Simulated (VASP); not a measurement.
# GaI3 (Pm-3m) in VASP: a series of runs

GaI3 is run at these levels: LDA; tasks: single point, relaxation of cell and atoms.

All numbers are computed with VASP 6.6.1; they aren't measurements. Logs are shortened: lines on timing, memory, paths and dates and some standing lists are left out, and cuts for length are marked.

## 1. The cell of the first run

The structure is cubic, space group Pm-3m (No. 221). Conventional cell: a = 5.514 Å, b = 5.514 Å, c = 5.514 Å, α = 90.00°, β = 90.00°, γ = 90.00°. Within 3.6 Å of Ga (site symmetry m-3m) lie 6 I at 2.76 Å. I (site symmetry 4/mmm) has 2 Ga at 2.76 Å within 3.6 Å.

## 2. Single point, LDA

File INCAR:

```
SYSTEM = GaI3
ALGO = Normal
EDIFF = 1E-7
ENCUT = 520
GGA = CA
ISIF = 2
ISMEAR = 0
LASPH = .True.
LCHARG = .True.
LELF = .True.
LREAL = .False.
LVHAR = .True.
LWAVE = .False.
NBANDS = 25
NELM = 60
PREC = Accurate
SIGMA = 0.1
```

File KPOINTS:

```
k-points
0
Gamma
  6 6 6
  0 0 0
```

File POSCAR:

```
GaI3
1.0
    5.5143410948      0.0000000000      0.0000000000
    0.0000000000      5.5143410948      0.0000000000
    0.0000000000      0.0000000000      5.5143410948
Ga I
1 3
Direct
    0.0000000000      0.0000000000      0.0000000000
    0.5000000000      0.0000000000      0.0000000000
    0.0000000000      0.5000000000      0.0000000000
    0.0000000000      0.0000000000      0.5000000000
```

Potentials or basis: VASP PAW LDA potentials, release 64 (Ga_d, I).

Started as:

```sh
$ cat potpaw_LDA.64/Ga_d/POTCAR potpaw_LDA.64/I/POTCAR > POTCAR
$ mpirun -np 1 vasp_std > vasp.out
```

OUTCAR:

```text
SYSTEM = GaI3
   EDIFF = 1E-7
   ENCUT = 520
   GGA = CA
   ISIF = 2
   ISMEAR = 0
   LASPH = .True.
   LREAL = .False.
   NELM = 60
   PREC = Accurate

 ion  position               nearest neighbor table
   1  0.000  0.000  0.000-   2 2.76   3 2.76   4 2.76   4 2.76   3 2.76   2 2.76
   2  0.500  0.000  0.000-   1 2.76   1 2.76
   3  0.000  0.500  0.000-   1 2.76   1 2.76
   4  0.000  0.000  0.500-   1 2.76   1 2.76

  LATTYP: Found a simple cubic cell.
 ALAT       =     5.5143410948

  Lattice vectors:

 A1 = (   5.5143410948,   0.0000000000,   0.0000000000)
 A2 = (   0.0000000000,   5.5143410948,   0.0000000000)
 A3 = (   0.0000000000,   0.0000000000,   5.5143410948)

Analysis of symmetry for initial positions (statically):
=====================================================================
 Subroutine PRICEL returns:
 Original cell was already a primitive cell.

 Routine SETGRP: Setting up the symmetry group for a
 simple cubic supercell.

 Subroutine GETGRP returns: Found 48 space group operations
 (whereof 48 operations were pure point group operations)
 out of a pool of 48 trial point group operations.

The static configuration has the point symmetry O_h .

Analysis of symmetry for dynamics (positions and initial velocities):
=====================================================================
 Subroutine PRICEL returns:
 Original cell was already a primitive cell.

 Routine SETGRP: Setting up the symmetry group for a
 simple cubic supercell.

 Subroutine GETGRP returns: Found 48 space group operations
 (whereof 48 operations were pure point group operations)
 out of a pool of 48 trial point group operations.

The dynamic configuration has the point symmetry O_h .

 Subroutine INISYM returns: Found 48 space group operations
 (whereof 48 operations are pure point group operations),
 and found     1 'primitive' translations

----------------------------------------------------------------------------------------

                                     Primitive cell

  volume of cell :     167.6799

  direct lattice vectors                    reciprocal lattice vectors
     5.514341095  0.000000000  0.000000000     0.181345329  0.000000000  0.000000000
     0.000000000  5.514341095  0.000000000     0.000000000  0.181345329  0.000000000
     0.000000000  0.000000000  5.514341095     0.000000000  0.000000000  0.181345329

  length of vectors
     5.514341095  5.514341095  5.514341095     0.181345329  0.181345329  0.181345329

  position of ions in fractional coordinates (direct lattice)
     0.000000000  0.000000000  0.000000000
     0.500000000  0.000000000  0.000000000
     0.000000000  0.500000000  0.000000000
     0.000000000  0.000000000  0.500000000

  ion indices of the primitive-cell ions
   primitive index   ion index
                 1           1
                 2           2
                 3           3
                 4           4

----------------------------------------------------------------------------------------

 KPOINTS: k-points

Automatic generation of k-mesh.
 Grid dimensions read from file:
 generate k-points for:    6    6    6

 Generating k-lattice:

  Cartesian coordinates                     Fractional coordinates (reciprocal lattice)
     0.030224221  0.000000000  0.000000000     0.166666667  0.000000000  0.000000000
     0.000000000  0.030224221  0.000000000     0.000000000  0.166666667  0.000000000
     0.000000000  0.000000000  0.030224221     0.000000000  0.000000000  0.166666667

  Length of vectors
     0.030224221  0.030224221  0.030224221

  Shift w.r.t. Gamma in fractional coordinates (k-lattice)
     0.000000000  0.000000000  0.000000000

 Subroutine IBZKPT returns following result:
 ===========================================

 Found     20 irreducible k-points:

 Following reciprocal coordinates:
            Coordinates               Weight
  0.000000  0.000000  0.000000      1.000000
  0.166667  0.000000  0.000000      6.000000
  0.333333  0.000000  0.000000      6.000000
  0.500000  0.000000  0.000000      3.000000
  0.166667  0.166667  0.000000     12.000000
  0.333333  0.166667  0.000000     24.000000
[... 12 lines left out ...]
  0.500000  0.500000  0.333333      6.000000
  0.500000  0.500000  0.500000      1.000000
   k-points           NKPTS =     20   k-points in BZ     NKDIM =     20   number of bands    NBANDS=     25
   number of dos      NEDOS =    301   number of ions     NIONS =      4
   total plane-waves  NPLWV =  74088
   dimension x,y,z NGX =    42 NGY =   42 NGZ =   42
   dimension x,y,z NGXF=    84 NGYF=   84 NGZF=   84
   ions per type =               1   3
   NGX,Y,Z   is equivalent  to a cutoff of  12.66, 12.66, 12.66 a.u.
   NGXF,Y,Z  is equivalent  to a cutoff of  25.32, 25.32, 25.32 a.u.
 SYSTEM =  GaI3
   PREC   = accura    normal or accurate (medium, high low for compatibility)
   ISTART =      0    job   : 0-new  1-cont  2-samecut
   ICHARG =      2    charge: 1-file 2-atom 10-const
   ISPIN  =      1    spin polarized calculation?
   LNONCOLLINEAR =      F non collinear calculations
   LSORBIT =      F    spin-orbit coupling
   LASPH  =      T    aspherical Exc in radial PAW
   ENCUT  =  520.0 eV  38.22 Ry    6.18 a.u.  10.25 10.25 10.25*2*pi/ulx,y,z
   NELM   =     60;   NELMIN=  2; NELMDL= -5     # of ELM steps
   EDIFF  = 0.1E-06   stopping-criterion for ELM
   LREAL  =      F    real-space projection
   EDIFFG = 0.1E-05   stopping-criterion for IOM
   NSW    =      0    number of steps for IOM
   IBRION =     -1    ionic relax: 0-MD 1-quasi-New 2-CG
   NFREE  =      0    steps in history (QN), initial steepest desc. (CG)
   ISIF   =      2    stress and relaxation
   ISYM   =      2    0-nonsym 1-usesym 2-fastsym
   POTIM  = 0.5000    time-step for ionic-motion
   TEBEG  =    0.0;   TEEND  =   0.0 temperature during run
   PSTRESS=    0.0 pullay stress
   NELECT =      34.0000    total number of electrons
   NUPDOWN=      -1.0000    fix difference up-down
   EMIN   =  10.00;   EMAX   =-10.00  energy-range for DOS
   EFERMI =   0.00;   METHOD = LEGACY
   ISMEAR =     0;   SIGMA  =   0.10  broadening in eV -4-tet -1-fermi 0-gaus
   EFERMI_NEDOS =   21; number of points for ismear=-14 and -15
   IALGO  =     38    algorithm
   IMIX   =      4    mixing-type and parameters
     AMIX     =   0.40;   BMIX     =  1.00
     AMIX_MAG =   1.60;   BMIX_MAG =  1.00
  volume/ion in A,a.u.               =      41.92       282.89
  Fermi-wavevector in a.u.,A,eV,Ry     =   0.961777  1.817494 12.585581  0.925014
  Thomas-Fermi vector in A             =   2.091178
   LORBIT       =      0    0 simple, 1 ext, 2 COOP (PROOUT), +10 PAW based schemes
   GGA     = CA    functional components
   LHFCALC =     F    Hartree Fock is set to
   AEXX    =    0.0000 exact exchange contribution
   IVDW    =     0    specifies the selected vdW correction
   LEPSILON=     F    determine dielectric tensor
   LRPA    =     F    only Hartree local field effects (RPA)
 non-spin polarized calculation
 Gauss-broadening in eV      SIGMA  =   0.10
  energy-cutoff  :      520.00
  volume of cell :      167.68
 maximum number of plane-waves:      4632
 NGX is ok and might be reduce to    42
   NGX = 21   NGY = 21   NGZ = 21

 number of electron      33.9999987 magnetization

 Free energy of the ion-electron system (eV)
  ---------------------------------------------------
  ext. energy  EPLUGINS =         0.00000000
  ---------------------------------------------------
  free energy    TOTEN  =       -10.00317337 eV

  energy without entropy =       -9.98503189  energy(sigma->0) =       -9.99410263

 E-fermi :   1.4499     XC(G=0):  -7.9057

 val. band max:        1.4377004980   @ k =   0.3333   0.0000   0.0000
 cond. band min:       1.4614853126   @ k =   0.5000   0.3333   0.3333
 fundamental gap:      0.0237848146
 Fermi energy:         1.4499053566

 k-point     1 :       0.0000    0.0000    0.0000
  band No.  band energies     occupation
      1     -13.8399      2.00000
      2     -13.8399      2.00000
      3     -13.7129      2.00000
      4     -13.7129      2.00000
      5     -13.7129      2.00000
      6     -11.6060      2.00000
[... 17 lines left out ...]
     24       7.8372      0.00000
     25      10.0577      0.00000

 k-point     2 :       0.1667    0.0000    0.0000
  band No.  band energies     occupation
      1     -13.8399      2.00000
      2     -13.8324      2.00000
      3     -13.7133      2.00000
      4     -13.7133      2.00000
      5     -13.7129      2.00000
      6     -11.5360      2.00000
[... 17 lines left out ...]
     24       8.2138      0.00000
     25       8.5995      0.00000

 k-point     3 :       0.3333    0.0000    0.0000
  band No.  band energies     occupation
      1     -13.8398      2.00000
      2     -13.8174      2.00000
      3     -13.7140      2.00000
      4     -13.7140      2.00000
      5     -13.7129      2.00000
      6     -11.3468      2.00000
[... 17 lines left out ...]
     24       8.3710      0.00000
     25       9.2013      0.00000

 k-point     4 :       0.5000    0.0000    0.0000
  band No.  band energies     occupation
      1     -13.8398      2.00000
      2     -13.8100      2.00000
      3     -13.7144      2.00000
      4     -13.7144      2.00000
      5     -13.7129      2.00000
      6     -11.1903      2.00000
[... 17 lines left out ...]
     24       9.1720      0.00000
     25       9.4551      0.00000
[... 365 lines left out ...]
 k-point    18 :       0.5000    0.3333    0.3333
  band No.  band energies     occupation
      1     -13.8034      2.00000
      2     -13.7948      2.00000
      3     -13.7156      2.00000
      4     -13.7156      2.00000
      5     -13.7152      2.00000
      6     -10.7476      2.00000
[... 17 lines left out ...]
     24       8.9876      0.00000
     25       9.7405      0.00000

 k-point    19 :       0.5000    0.5000    0.3333
  band No.  band energies     occupation
      1     -13.7992      2.00000
      2     -13.7902      2.00000
      3     -13.7160      2.00000
      4     -13.7156      2.00000
      5     -13.7156      2.00000
      6     -10.5887      2.00000
[... 17 lines left out ...]
     24       9.2884      0.00000
     25      10.0798      0.00000

 k-point    20 :       0.5000    0.5000    0.5000
  band No.  band energies     occupation
      1     -13.7902      2.00000
      2     -13.7902      2.00000
      3     -13.7160      2.00000
      4     -13.7160      2.00000
      5     -13.7160      2.00000
      6     -10.5553      2.00000
[... 17 lines left out ...]
     24       9.7371      0.00000
     25       9.7372      0.00000

------------------------ aborting loop because EDIFF is reached ----------------------------------------

  FORCE on cell =-STRESS in cart. coord.  units (eV):
  Direction    XX          YY          ZZ          XY          YZ          ZX
  --------------------------------------------------------------------------------------
  -------------------------------------------------------------------------------------
  Total        0.0867299      0.0867299      0.0867299      0.0000000      0.0000000      0.0000000
  in kB        0.8287023      0.8287023      0.8287023      0.0000000      0.0000000      0.0000000
  external PRESSURE =       0.8287023 kB  Pullay stress =       0.0000000 kB

 VOLUME and BASIS-vectors are now :
 -----------------------------------------------------------------------------
  energy-cutoff  :      520.00
  volume of cell :      167.68
      direct lattice vectors                 reciprocal lattice vectors
     5.514341095  0.000000000  0.000000000     0.181345329  0.000000000  0.000000000
     0.000000000  5.514341095  0.000000000     0.000000000  0.181345329  0.000000000
     0.000000000  0.000000000  5.514341095     0.000000000  0.000000000  0.181345329

 POSITION                                       TOTAL-FORCE (eV/Angst)
 -----------------------------------------------------------------------------------
      0.00000      0.00000      0.00000         0.000000      0.000000      0.000000
      2.75717      0.00000      0.00000         0.000000      0.000000      0.000000
      0.00000      2.75717      0.00000         0.000000      0.000000      0.000000
      0.00000      0.00000      2.75717         0.000000      0.000000      0.000000
 -----------------------------------------------------------------------------------
    total drift:                                0.000000     -0.000000     -0.000000

  FREE ENERGIE OF THE ION-ELECTRON SYSTEM (eV)
  ---------------------------------------------------
  free  energy   TOTEN  =       -10.0031733673 eV

  energy  without entropy=       -9.9850318884  energy(sigma->0) =       -9.99410263
```

It took 48 s on 1 thread of Intel Xeon 6975P-C (Granite Rapids), shared host; peak memory 0.25 GiB.

What came out:

| Item | Value |
| --- | --- |
| Free energy | -10.0032 eV |
| Pressure | 0.1 GPa |
| Band gap on the k mesh | zero (band 17 reaches 1.65 eV, above the bottom of band 18 at 0.82 eV) |

Caveat: spin-orbit coupling is left out, which moves the levels of the heavy elements.

## 3. Relaxation of cell and atoms, LDA

This run uses another cell than the first one, of 40.93 Å³/atom, 0.976 times its volume.

File INCAR:

```
SYSTEM = GaI3
PREC = Accurate ; ENCUT = 600
EDIFF = 1E-7 ; ISMEAR = 0
SIGMA = 0.1 ; LREAL = .False.
LASPH = .True. ; NELM = 100
ALGO = Normal ; ISIF = 3
LWAVE = .False. ; LCHARG = .False.
IBRION = 2 ; NSW = 100
EDIFFG = -0.003
```

File KPOINTS:

```
Automatic mesh
0
Gamma
  6 6 6
  0 0 0
```

File POSCAR:

```
GaI3
1.0
    5.4708000000      0.0000000000      0.0000000000
    0.0000000000      5.4708000000      0.0000000000
    0.0000000000      0.0000000000      5.4708000000
Ga I
1 3
Direct
    0.0000000000      0.0000000000      0.0000000000
    0.5000000000      0.0000000000      0.0000000000
    0.0000000000      0.5000000000      0.0000000000
    0.0000000000      0.0000000000      0.5000000000
```

Potentials or basis: VASP PAW LDA potentials, release 64 (Ga_d, I).

Started as:

```sh
$ cat potpaw_LDA.64/Ga_d/POTCAR potpaw_LDA.64/I/POTCAR > POTCAR
$ mpirun -np 1 vasp_std > vasp.out
```

OUTCAR:

```text
SYSTEM = GaI3
   PREC = Accurate
   ENCUT = 600
   EDIFF = 1E-7
   ISMEAR = 0
   LREAL = .False.
   LASPH = .True.
   NELM = 100
   ISIF = 3
   IBRION = 2
   NSW = 100
   EDIFFG = -0.003

 ion  position               nearest neighbor table
   1  0.000  0.000  0.000-   2 2.74   3 2.74   4 2.74   4 2.74   3 2.74   2 2.74
   2  0.500  0.000  0.000-   1 2.74   1 2.74
   3  0.000  0.500  0.000-   1 2.74   1 2.74
   4  0.000  0.000  0.500-   1 2.74   1 2.74

  LATTYP: Found a simple cubic cell.
 ALAT       =     5.4708000000

  Lattice vectors:

 A1 = (   5.4708000000,   0.0000000000,   0.0000000000)
 A2 = (   0.0000000000,   5.4708000000,   0.0000000000)
 A3 = (   0.0000000000,   0.0000000000,   5.4708000000)

Analysis of symmetry for initial positions (statically):
=====================================================================
 Subroutine PRICEL returns:
 Original cell was already a primitive cell.

 Routine SETGRP: Setting up the symmetry group for a
 simple cubic supercell.

 Subroutine GETGRP returns: Found 48 space group operations
 (whereof 48 operations were pure point group operations)
 out of a pool of 48 trial point group operations.

The static configuration has the point symmetry O_h .
[... 150 lines left out ...]
   NGX = 21   NGY = 21   NGZ = 21

--------------------------------------- Ionic step        1  -------------------------------------------

 number of electron      34.0000008 magnetization

 Free energy of the ion-electron system (eV)
  ---------------------------------------------------
  ext. energy  EPLUGINS =         0.00000000
  ---------------------------------------------------
  free energy    TOTEN  =        -9.99280676 eV

  energy without entropy =       -9.97623354  energy(sigma->0) =       -9.98452015

------------------------ aborting loop because EDIFF is reached ----------------------------------------

  FORCE on cell =-STRESS in cart. coord.  units (eV):
  Direction    XX          YY          ZZ          XY          YZ          ZX
  --------------------------------------------------------------------------------------
  -------------------------------------------------------------------------------------
  Total        0.7788301      0.7788301      0.7788301     -0.0000000     -0.0000000      0.0000000
  in kB        7.6208041      7.6208041      7.6208041     -0.0000000     -0.0000000      0.0000000
  external PRESSURE =       7.6208041 kB  Pullay stress =       0.0000000 kB
[... 63 lines left out ...]
--------------------------------------- Ionic step        3  -------------------------------------------

 number of electron      34.0000001 magnetization

 Free energy of the ion-electron system (eV)
  ---------------------------------------------------
  ext. energy  EPLUGINS =         0.00000000
  ---------------------------------------------------
  free energy    TOTEN  =       -10.00289809 eV

  energy without entropy =       -9.98457522  energy(sigma->0) =       -9.99373665

 E-fermi :   1.4253     XC(G=0):  -7.8955

 val. band max:        1.4122885955   @ k =   0.3333   0.0000   0.0000
 cond. band min:       1.4369239927   @ k =   0.5000   0.3333   0.3333
 fundamental gap:      0.0246353972
 Fermi energy:         1.4252725795

 k-point     1 :       0.0000    0.0000    0.0000
  band No.  band energies     occupation
      1     -13.8585      2.00000
      2     -13.8585      2.00000
      3     -13.7327      2.00000
      4     -13.7327      2.00000
      5     -13.7327      2.00000
      6     -11.6157      2.00000
[... 500 lines left out ...]
  FREE ENERGIE OF THE ION-ELECTRON SYSTEM (eV)
  ---------------------------------------------------
  free  energy   TOTEN  =       -10.0028980927 eV

  energy  without entropy=       -9.9845752159  energy(sigma->0) =       -9.99373665

 reached required accuracy - stopping structural energy minimisation
```

OSZICAR:

```text
N       E                     dE             d eps       ncg     rms          rms(c)
DAV:   1     0.266054655244E+03    0.26605E+03   -0.15397E+04   856   0.175E+03
DAV:   2     0.239275473140E+02   -0.24213E+03   -0.23502E+03  1065   0.363E+02
DAV:   3    -0.846810631314E+01   -0.32396E+02   -0.31580E+02   970   0.116E+02
[... 26 lines left out ...]
DAV:   3    -0.100029159463E+02    0.13198E-03   -0.24117E-04  1114   0.159E-01    0.246E-02
DAV:   4    -0.100029012683E+02    0.14678E-04   -0.18682E-05  1101   0.305E-02    0.203E-02
DAV:   5    -0.100028982080E+02    0.30603E-05   -0.18242E-06  1150   0.108E-02    0.918E-03
DAV:   6    -0.100028980694E+02    0.13855E-06   -0.47391E-07   923   0.846E-03    0.585E-04
DAV:   7    -0.100028980927E+02   -0.23244E-07   -0.17295E-08   610   0.120E-03
   3 F= -.10002898E+02 E0= -.99937367E+01  d E =-.100913E-01
```

CONTCAR:

```text
GaI3
   1.00000000000000
     5.5191192280151284    0.0000000000000000    0.0000000000000000
    -0.0000000000000000    5.5191192280151284    0.0000000000000000
    -0.0000000000000000   -0.0000000000000000    5.5191192280151284
  Ga              I
     1     3
Direct
     0.0000000000000000    0.0000000000000000    0.0000000000000000
     0.5000000000000000    0.0000000000000000    0.0000000000000000
     0.0000000000000000    0.5000000000000000    0.0000000000000000
     0.0000000000000000    0.0000000000000000    0.5000000000000000

  0.00000000E+00  0.00000000E+00  0.00000000E+00
  0.00000000E+00  0.00000000E+00  0.00000000E+00
  0.00000000E+00  0.00000000E+00  0.00000000E+00
  0.00000000E+00  0.00000000E+00  0.00000000E+00
```

Wall time 1.8 min (1 thread of Intel Xeon 6975P-C (Granite Rapids), shared host); peak memory 0.31 GiB.

Results:

```yaml
Free_energy: -10.0029 eV
Relaxed_volume: 42.03 Å³/atom
Relaxed_cell: a = 5.519 Å, b = 5.519 Å, c = 5.519 Å, α = 90.00°, β = 90.00°, γ = 90.00°
Space_group_after_relaxing_to_0.05_Å: Pm-3m (No. 221)
Energy_gained_by_relaxing: 2.5 meV/atom
Ionic_steps: 3
Pressure_after_relaxing: 0.0 GPa
Band_gap_on_the_k_mesh: zero (band 17 reaches 1.62 eV, above the bottom of band 18 at 0.80 eV)
```

The path:
| step | energy change (eV) | largest force (eV/Å) | pressure (GPa) | volume (Å³) |
| --- | --- | --- | --- | --- |
| 1 | 0.0000 | 0.0000 | 0.76 | 163.74 |
| 2 | -0.0101 | 0.0000 | -0.04 | 168.40 |
| 3 | -0.0101 | 0.0000 | 0.00 | 168.12 |

Final structure:
```
Ga I
1.0
     5.51912    0.00000    0.00000
     0.00000    5.51912    0.00000
     0.00000    0.00000    5.51912
Ga I
1 3
Direct
  0.00000 0.00000 0.00000
  0.50000 0.00000 0.00000
  0.00000 0.50000 0.00000
  0.00000 0.00000 0.50000
```

Caveat: spin-orbit coupling is left out, which moves the levels of the heavy elements.
